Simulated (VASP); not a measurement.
## YSb (rocksalt), PBEsol single-point calculation: the unnamed code's output and VASP's

```
Y Sb
1.0
     0.00000    3.10493    3.10493
     3.10493    0.00000    3.10493
     3.10493    3.10493    0.00000
Y Sb
1 1
Direct
  0.00000 0.00000 0.00000
  0.50000 0.50000 0.50000
```

The unnamed code printed

```
SCF 1 converged in 6 iterations: F = -10205.555147 eV  dr2 = 7.31e-9
  greatest PAW one-centre occupation: 0.996 electrons in one spin orbital (limit 2), on the Sb atom at site 1 (counted from 0), in its partial waves of l = 2
NSCF: frozen V_eff on 6 k-points
SCF converged after 6 iterations
Free energy (F): -10205.555147 eV
Harris-Foulkes:  -10205.555147 eV  (|F-HF|=5.15e-9)
Internal energy: -10205.554472 eV  (E = F + TS)
E sigma→0 (E₀):  -10205.554810 eV
Entropy (-TS):   -0.000675 eV (-0.337 meV/atom)
Fermi energy:    9.734198 eV
--- Per-component energies (eV) ---
  E_band       = -277.237389
  E_kinetic    = 512.971585
  E_local      = -2230.182403  (includes V_loc(G=0)·N_el)
  E_nonlocal   = 416.393832
  E_hartree    = 935.564573
  E_xc         = -309.878738
  E_vxc        = -295.783204  (∫ρ·V_xc dr)
  E_paw        = -7274.710252  (= ΣΔE_a)
  E_vpaw       = -551.769744  (= ΣTr[D̂ρ^β])
  E_aug_tail   = 0.000001  (compensation charges beyond the density's cutoff)
  E_ewald      = -2256.193699
  E_core_change = 0.480630  (= ΣΔE_core)
  E_smearing   = -0.000675  (= −TS)
  E_closure    = 0.000000  (closes the sum)
  Σ components = -10205.555147   (vs F -10205.555147, Δ=0.00e0)
--- Forces (eV/Å), atoms counted from 1 ---
  atom   1  Y     -0.00000000     0.00000000     0.00000000
  atom   2  Sb     0.00000000    -0.00000000    -0.00000000
  max |Σ_I F_I| component: 8.16e-29 eV/Å
--- Stress (GPa, compression-positive) ---
       -2.681272       0.000000      -0.000000
       -0.000000      -2.681272      -0.000000
       -0.000000      -0.000000      -2.681272
  P = ⅓ Tr σ = -2.6813 GPa (-26.813 kbar)
--- Band table (eV; the first three rows and the last of 29) ---
  k-point 0: bands = ["-33.0501", "-18.1516", "-18.1516", "-18.1193", "-18.1193", "-18.1193", "-13.0320", "-13.0320", "-13.0320", "-0.0622", "10.4868", "10.4868", "10.4868", "10.8454", "10.8454", "10.8454", "11.4499"]
  k-point 1: bands = ["-33.0494", "-18.1526", "-18.1526", "-18.1192", "-18.1189", "-18.1189", "-13.0463", "-13.0308", "-13.0308", "0.0968", "9.1103", "9.6173", "9.6173", "11.0967", "11.0967", "11.3035", "12.4890"]
  k-point 2: bands = ["-33.0478", "-18.1549", "-18.1549", "-18.1190", "-18.1179", "-18.1179", "-13.0806", "-13.0280", "-13.0280", "0.5301", "7.4465", "8.7421", "8.7421", "11.5498", "11.5832", "11.5832", "14.0535"]
  k-point 28: bands = ["-33.0443", "-18.1548", "-18.1494", "-18.1176", "-18.1176", "-18.1139", "-13.0869", "-13.0869", "-13.0563", "1.2821", "7.3689", "7.3689", "7.5432", "12.0670", "12.0670", "12.4804", "13.2770"]
```

Datasets and cutoffs are each program's own. VASP's cell holds 16 valence electrons and the unnamed code's 26. The unnamed code's stress includes a Pulay correction; VASP's doesn't.

What does VASP give for the same cell and level of theory?

gap between bands v and c -1.19 eV (bands overlap: a metal); least direct gap 0.28 eV; pressure -2.6 GPa.

From OUTCAR

```
k-points           NKPTS =     29   k-points in BZ     NKDIM =     29   number of bands    NBANDS=     15

   NELECT =      16.0000    total number of electrons

   dimension x,y,z NGX =    36 NGY =   36 NGZ =   36
   dimension x,y,z NGXF=    72 NGYF=   72 NGZF=   72

  energy-cutoff  :      520.00
  volume of cell :       59.87
      direct lattice vectors                 reciprocal lattice vectors
     0.000000000  3.104934828  3.104934828    -0.161033976  0.161033976  0.161033976
     3.104934828  0.000000000  3.104934828     0.161033976 -0.161033976  0.161033976
     3.104934828  3.104934828  0.000000000     0.161033976  0.161033976 -0.161033976

 k-points in reciprocal lattice and weights: KPOINTS created by Atomic Simulation Env
   0.00000000  0.00000000  0.00000000       0.002
   0.12500000  0.00000000  0.00000000       0.016
   0.25000000  0.00000000  0.00000000       0.016
   0.37500000  0.00000000  0.00000000       0.016
   0.50000000  0.00000000  0.00000000       0.008
   0.12500000  0.12500000  0.00000000       0.012
   0.25000000  0.12500000  0.00000000       0.047
   0.37500000  0.12500000  0.00000000       0.047
   ...

 E-fermi :   4.8906

 k-point     1 :       0.0000    0.0000    0.0000
  band No.  band energies     occupation
      1     -37.9149      2.00000
      2     -17.8923      2.00000
      3     -17.8923      2.00000
      4     -17.8923      2.00000
      5      -4.8988      2.00000
      6       5.6523      0.00000
      7       5.6523      0.00000
      8       5.6523      0.00000
      9       5.9892      0.00000
     10       5.9892      0.00000
     11       5.9892      0.00000
     12       6.5962      0.00000
     13       6.5962      0.00000
     14       8.6924      0.00000
     15      11.4023      0.00000

 k-point     2 :       0.1250    0.0000    0.0000
  band No.  band energies     occupation
      1     -37.9142      2.00000
      2     -17.9068      2.00000
      3     -17.8930      2.00000
      4     -17.8930      2.00000
      5      -4.7385      2.00000
      6       4.2670      2.00000
      7       4.7735      1.99428
      8       4.7735      1.99428
      9       6.2414      0.00000
     10       6.2414      0.00000
     11       6.4536      0.00000
     12       7.6434      0.00000
     13       7.6434      0.00000
     14       9.6813      0.00000
     15      11.8482      0.00000

 k-point     3 :       0.2500    0.0000    0.0000
  band No.  band energies     occupation
      1     -37.9126      2.00000
      2     -17.9416      2.00000
      3     -17.8946      2.00000
      4     -17.8946      2.00000
      5      -4.3012      2.00000
      6       2.5991      2.00000
      7       3.8958      2.00000
      8       3.8958      2.00000
      9       6.6987      0.00000
     10       6.7277      0.00000
     11       6.7277      0.00000
     12       9.2088      0.00000
     13       9.2088      0.00000
     14      10.6362      0.00000
     15      12.5273      0.00000

 k-point     4 :       0.3750    0.0000    0.0000
  band No.  band energies     occupation
      1     -37.9109      2.00000
      2     -17.9758      2.00000
      3     -17.8962      2.00000
      4     -17.8962      2.00000
      5      -3.7489      2.00000
      6       1.2842      2.00000
      7       3.3454      2.00000
      8       3.3454      2.00000
      9       7.1935      0.00000
     10       7.3834      0.00000
     11       7.3834      0.00000
     12       9.4174      0.00000
     13      10.6034      0.00000
     14      10.6034      0.00000
     15      12.1524      0.00000

 k-point     5 :       0.5000    0.0000    0.0000
  band No.  band energies     occupation
      1     -37.9102      2.00000
      2     -17.9898      2.00000
      3     -17.8968      2.00000
      4     -17.8968      2.00000
      5      -3.4580      2.00000
      6       0.7398      2.00000
      7       3.1590      2.00000
      8       3.1590      2.00000
      9       7.7670      0.00000
     10       7.7670      0.00000
     11       7.9991      0.00000
     12       8.2175      0.00000
     13      10.9211      0.00000
     14      10.9211      0.00000
     15      11.9065      0.00000

 k-point     6 :       0.1250    0.1250    0.0000
  band No.  band energies     occupation
      1     -37.9140      2.00000
      2     -17.9042      2.00000
      3     -17.8969      2.00000
      4     -17.8969      2.00000
      5      -4.6928      2.00000
      6       3.8521      2.00000
      7       4.8903      1.00758
      8       4.8903      1.00758
      9       5.6767      0.00000
     10       6.6988      0.00000
     11       7.0519      0.00000
     12       7.0519      0.00000
     13       7.6028      0.00000
     14      10.3221      0.00000
     15      12.0201      0.00000

 ...

  Total       -0.9724777     -0.9724777     -0.9724777     -0.0000000      0.0000000      0.0000000
  in kB      -26.0257209    -26.0257209    -26.0257209     -0.0000000      0.0000000      0.0000000
  external PRESSURE =     -26.0257209 kB  Pullay stress =       0.0000000 kB

 POSITION                                       TOTAL-FORCE (eV/Angst)
 -----------------------------------------------------------------------------------
      0.00000      0.00000      0.00000        -0.000000     -0.000000      0.000000
      3.10493      3.10493      3.10493         0.000000      0.000000      0.000000
 -----------------------------------------------------------------------------------
    total drift:                               -0.000000      0.000000      0.000000

  FREE ENERGIE OF THE ION-ELECTRON SYSTEM (eV)
  ---------------------------------------------------
  free  energy   TOTEN  =       -13.7562328963 eV

  energy  without entropy=      -13.7555582829  energy(sigma->0) =      -13.75589559
```
